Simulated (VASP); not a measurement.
# BeZnSe2 (CuAu-ordered zincblende type (invented)) (P-4m2) in VASP: vibrations by perturbation theory with LDA

Aim: the vibrations by perturbation theory of BeZnSe2 (CuAu-ordered zincblende type (invented)) with LDA.

Everything below comes from runs of VASP 6.6.1. Logs are shortened: lines on timing, memory, paths and dates and some standing lists are left out, and cuts for length are marked.

## 1. The cell of the first run

The structure is tetragonal, space group P-4m2 (No. 115). The conventional cell has a = 3.752 Å, b = 3.752 Å, c = 5.372 Å, α = 90.00°, β = 90.00°, γ = 90.00°. Within 2.9 Å of Be (site symmetry -4m2) lie 4 Se at 2.23 Å. Zn (site symmetry -4m2) has 4 Se at 2.39 Å within 3.2 Å. Se (site symmetry 2mm) has 2 Be at 2.23 Å and 2 Zn at 2.39 Å within 2.9 Å.

## 2. Vibrations by perturbation theory, LDA

INCAR

```
SYSTEM = BeZnSe2
  ALGO = Normal
  EDIFF = 1E-8
  ENCUT = 520
  GGA = CA
  IBRION = 8
  ISIF = 2
  ISMEAR = 0
  LASPH = .TRUE.
  LCHARG = .TRUE.
  LEPSILON = .TRUE.
  LREAL = .FALSE.
  LWAVE = .FALSE.
  NELM = 80
  NSW = 1
  PREC = Accurate
  SIGMA = 0.01
```

KPOINTS

```
k-points
0
G
  8 8 6
  0 0 0
```

POSCAR

```
BeZnSe2
1.0
    3.7517118527      0.0000000000      0.0000000000
    0.0000000000      3.7517118527      0.0000000000
    0.0000000000      0.0000000000      5.3717606506
Be Zn Se
1 1 2
Direct
    0.0000000000      0.0000000000      0.0000000000
    0.5000000000      0.5000000000      0.5000000000
    0.0000000000      0.5000000000      0.2246866824
    0.5000000000      0.0000000000      0.7753133176
```

Potentials or basis: VASP PAW LDA potentials, release 64 (Be, Zn, Se).

On the command line:

```bash
cat potpaw_LDA.64/Be/POTCAR potpaw_LDA.64/Zn/POTCAR potpaw_LDA.64/Se/POTCAR > POTCAR
mpirun -np 1 vasp_std > vasp.out
```

OUTCAR:

```text
SYSTEM = BeZnSe2
   EDIFF = 1E-8
   ENCUT = 520
   GGA = CA
   IBRION = 8
   ISIF = 2
   ISMEAR = 0
   LASPH = .TRUE.
   LEPSILON = .TRUE.
   LREAL = .FALSE.
   NELM = 80
   NSW = 1
   PREC = Accurate

 ion  position               nearest neighbor table
   1  0.000  0.000  0.000-   3 2.23   4 2.23   3 2.23   4 2.23
   2  0.500  0.500  0.500-   3 2.39   4 2.39   4 2.39   3 2.39
   3  0.000  0.500  0.225-   1 2.23   1 2.23   2 2.39   2 2.39
   4  0.500  0.000  0.775-   1 2.23   1 2.23   2 2.39   2 2.39

  LATTYP: Found a simple tetragonal cell.
 ALAT       =     3.7517118527
 C/A-ratio  =     1.4318158914

  Lattice vectors:

 A1 = (   3.7517118527,   0.0000000000,   0.0000000000)
 A2 = (   0.0000000000,   3.7517118527,   0.0000000000)
 A3 = (   0.0000000000,   0.0000000000,   5.3717606506)

Analysis of symmetry for initial positions (statically):
=====================================================================
 Subroutine PRICEL returns:
 Original cell was already a primitive cell.

 Routine SETGRP: Setting up the symmetry group for a
 simple tetragonal supercell.

 Subroutine GETGRP returns: Found  8 space group operations
 (whereof  8 operations were pure point group operations)
 out of a pool of 16 trial point group operations.

The static configuration has the point symmetry D_2d.

Analysis of symmetry for dynamics (positions and initial velocities):
=====================================================================
 Subroutine PRICEL returns:
 Original cell was already a primitive cell.

 Routine SETGRP: Setting up the symmetry group for a
 simple tetragonal supercell.

 Subroutine GETGRP returns: Found  8 space group operations
 (whereof  8 operations were pure point group operations)
 out of a pool of 16 trial point group operations.

The dynamic configuration has the point symmetry D_2d.

 Subroutine INISYM returns: Found  8 space group operations
 (whereof  8 operations are pure point group operations),
 and found     1 'primitive' translations

----------------------------------------------------------------------------------------

                                     Primitive cell

  volume of cell :      75.6094

  direct lattice vectors                    reciprocal lattice vectors
     3.751711853  0.000000000  0.000000000     0.266544990  0.000000000  0.000000000
     0.000000000  3.751711853  0.000000000     0.000000000  0.266544990  0.000000000
     0.000000000  0.000000000  5.371760651     0.000000000  0.000000000  0.186158704

  length of vectors
     3.751711853  3.751711853  5.371760651     0.266544990  0.266544990  0.186158704

  position of ions in fractional coordinates (direct lattice)
     0.000000000  0.000000000  0.000000000
     0.500000000  0.500000000  0.500000000
     0.000000000  0.500000000  0.224686682
     0.500000000  0.000000000  0.775313318

  ion indices of the primitive-cell ions
[... 678 lines left out ...]

--------------------------------------- Ionic step       10  -------------------------------------------

------------------------ aborting loop because EDIFF is reached ----------------------------------------

--------------------------------------- Ionic step       11  -------------------------------------------

------------------------ aborting loop because EDIFF is reached ----------------------------------------

--------------------------------------- Ionic step       12  -------------------------------------------

 Free energy of the ion-electron system (eV)
  ---------------------------------------------------
  ---------------------------------------------------
  free energy    TOTEN  =        -0.09617890 eV

  energy without entropy =       -0.09617890

------------------------ aborting loop because EDIFF is reached ----------------------------------------

 INTERNAL STRAIN TENSOR  FOR ION    3  DIRECTION 3   (eV/Angst):
 -----------------------------------------------------------------------------
     7.22825  0.00000  0.00000
     0.00000 -4.85279  0.00000
     0.00000  0.00000  2.03825

 MACROSCOPIC STATIC DIELECTRIC TENSOR (including local field effects in DFT)
 ------------------------------------------------------
           6.748153     0.000000     0.000000
           0.000000     6.748153     0.000000
           0.000000     0.000000     6.755619
 ------------------------------------------------------

 PIEZOELECTRIC TENSOR (including local field effects)  for field in x, y, z        (e  Angst)
          XX          YY          ZZ          XY          YZ          ZX
  --------------------------------------------------------------------------------
  x     0.00000     0.00000     0.00000     0.00000     0.00000     3.10162
  y     0.00000     0.00000     0.00000     0.00000    -3.10162     0.00000
  z     2.83768    -2.83768     0.00000     0.00000     0.00000     0.00000

 PIEZOELECTRIC TENSOR (including local field effects)  for field in x, y, z        (C/m^2)
          XX          YY          ZZ          XY          YZ          ZX
  --------------------------------------------------------------------------------
  x     0.00000     0.00000     0.00000     0.00000     0.00000     0.65724
  y     0.00000     0.00000     0.00000     0.00000    -0.65724     0.00000
  z     0.60131    -0.60131     0.00000     0.00000     0.00000     0.00000

 BORN EFFECTIVE CHARGES (including local field effects) (in |e|, cummulative output)
 ---------------------------------------------------------------------------------
 ion    1
    1     1.71206     0.00000     0.00000
    2     0.00000     1.71206     0.00000
    3     0.00000     0.00000     1.41430
 ion    2
    1     1.80434     0.00000     0.00000
    2     0.00000     1.80434    -0.00000
    3     0.00000     0.00000     2.05279
 ion    3
    1    -1.64520     0.00000     0.00000
    2     0.00000    -1.87120     0.00000
    3     0.00000     0.00000    -1.73355
 ion    4
    1    -1.87120     0.00000     0.00000
    2     0.00000    -1.64520     0.00000
    3     0.00000     0.00000    -1.73355

 INTERNAL STRAIN TENSOR FOR ION    4 for displacements in x,y,z  (eV/Angst):
          X           Y           Z          XY          YZ          ZX
  --------------------------------------------------------------------------------
  x     0.00000     0.00000     0.00000     0.00000     0.00000     4.35736
  y     0.00000     0.00000     0.00000     0.00000    -6.08356     0.00000
  z     4.85279    -7.22825    -2.03825     0.00000     0.00000     0.00000

 SECOND DERIVATIVES (NOT SYMMETRIZED)
 ------------------------------------
               1X          1Y          1Z          2X          2Y          2Z          3X          3Y          3Z          4X          4Y          4Z
  1X    -6.338159    0.000000    0.000000   -0.447860    0.000000    0.000000    0.989260    0.000000    0.000000    5.796759    0.000000    0.000000
  1Y     0.000000   -6.338159    0.000000    0.000000   -0.447860    0.000000    0.000000    5.796759    0.000000    0.000000    0.989260    0.000000
  1Z     0.000000    0.000000   -8.865632    0.000000    0.000000    2.081604    0.000000    0.000000    3.392014    0.000000    0.000000    3.392014
  2X    -0.418480    0.000000    0.000000   -6.546719    0.000000    0.000000    6.601520    0.000000    0.000000    0.363679    0.000000    0.000000
  2Y     0.000000   -0.418480    0.000000    0.000000   -6.546719    0.000000    0.000000    0.363679    0.000000    0.000000    6.601520    0.000000
  2Z     0.000000    0.000000    2.111901    0.000000    0.000000   -9.983145    0.000000    0.000000    3.935622    0.000000    0.000000    3.935622
  3X     0.984844    0.000000    0.000000    6.562710    0.000000    0.000000   -8.910983    0.000000    0.000000    1.363430    0.000000    0.000000
  3Y     0.000000    5.793305    0.000000    0.000000    0.326479    0.000000    0.000000   -7.485148    0.000000    0.000000    1.365364    0.000000
  3Z     0.000000    0.000000    3.389719    0.000000    0.000000    3.900456    0.000000    0.000000  -10.187930    0.000000    0.000000    2.897755
  4X     5.793305    0.000000    0.000000    0.326479    0.000000    0.000000    1.365364    0.000000    0.000000   -7.485148    0.000000    0.000000
  4Y     0.000000    0.984844    0.000000    0.000000    6.562710    0.000000    0.000000    1.363430    0.000000    0.000000   -8.910983    0.000000
  4Z     0.000000    0.000000    3.389719    0.000000    0.000000    3.900456    0.000000    0.000000    2.897755    0.000000    0.000000  -10.187930

 Eigenvectors and eigenvalues of the dynamical matrix
 ----------------------------------------------------

   1 f  =   15.821577 THz    99.409899 2PiTHz  527.750997 cm-1    65.432755 meV
             X         Y         Z           dx          dy          dz
      0.000000  0.000000  0.000000     0.000000   -0.000000   -0.979900
      1.875856  1.875856  2.685880     0.000000    0.000000    0.080974
      0.000000  1.875856  1.206963    -0.000000    0.000000    0.128916
      1.875856  0.000000  4.164798    -0.000000    0.000000    0.128916
[... 71 lines left out ...]
  12 f/i=    0.029947 THz     0.188161 2PiTHz    0.998916 cm-1     0.123850 meV
             X         Y         Z           dx          dy          dz
      0.000000  0.000000  0.000000    -0.184261    0.075854   -0.000000
      1.875856  1.875856  2.685880    -0.485132    0.199712   -0.000000
      0.000000  1.875856  1.206963    -0.537582    0.224269   -0.000000
      1.875856  0.000000  4.164798    -0.544784    0.221304   -0.000000

--------------------------------------------------------------------------------------------------------

 MACROSCOPIC STATIC DIELECTRIC TENSOR IONIC CONTRIBUTION
 ------------------------------------------------------
           2.267982    -0.000000    -0.000000
          -0.000000     2.267982     0.000000
          -0.000000     0.000000     1.983176
 ------------------------------------------------------

 ELASTIC MODULI CONTR FROM IONIC RELAXATION (kBar)
 Direction    XX          YY          ZZ          XY          YZ          ZX
 --------------------------------------------------------------------------------
 XX        -223.6234    214.4858     -7.8405      0.0000     -0.0000      0.0000
 YY         214.4858   -223.6234     -7.8405      0.0000      0.0000     -0.0000
 ZZ          -7.8405     -7.8405    -13.4550      0.0000      0.0000      0.0000
 XY           0.0000      0.0000      0.0000      0.0000      0.0000      0.0000
 YZ          -0.0000      0.0000      0.0000      0.0000   -203.4731     -0.0000
 ZX           0.0000     -0.0000      0.0000      0.0000     -0.0000   -214.9661
 --------------------------------------------------------------------------------

 PIEZOELECTRIC TENSOR IONIC CONTR  for field in x, y, z        (C/m^2)
          XX          YY          ZZ          XY          YZ          ZX
  --------------------------------------------------------------------------------
  x     0.00000    -0.00000     0.00000     0.00000    -0.00000    -0.62957
  y     0.00000    -0.00000    -0.00000     0.00000     0.61421    -0.00000
  z    -0.61773     0.61773    -0.00000     0.00000    -0.00000     0.00000
```

Wall time 27 min (1 thread of Intel Xeon Platinum 8488C (Sapphire Rapids), shared host); peak memory 0.54 GiB.

What came out:

```
Electronic dielectric tensor (diagonal)                 : 6.75, 6.75, 6.76
Born charges (mean of the diagonal)                     : Be +1.61; Zn +1.89; Se -1.75 e
Highest phonon frequency at Γ, LO-TO splitting left out : 528 cm⁻¹
```

Phonon frequencies in cm⁻¹ (negative: imaginary):
```csv
q point,frequencies
"(0.000, 0.000, 0.000)",-1 -1 -1 101 101 212 232 232 236 459 459 528
```

Electronic dielectric tensor:
```
6.75 0.00 0.00
0.00 6.75 0.00
0.00 0.00 6.76
```

Born effective charge tensors (e):
atom 1, Be
```
1.71 0.00 0.00
0.00 1.71 0.00
0.00 0.00 1.41
```
atom 2, Zn
```
1.80 0.00 0.00
0.00 1.80 0.00
0.00 0.00 2.05
```
atom 3, Se
```
-1.65  0.00  0.00
 0.00 -1.87  0.00
 0.00  0.00 -1.73
```
atom 4, Se
```
-1.87  0.00  0.00
 0.00 -1.65  0.00
 0.00  0.00 -1.73
```
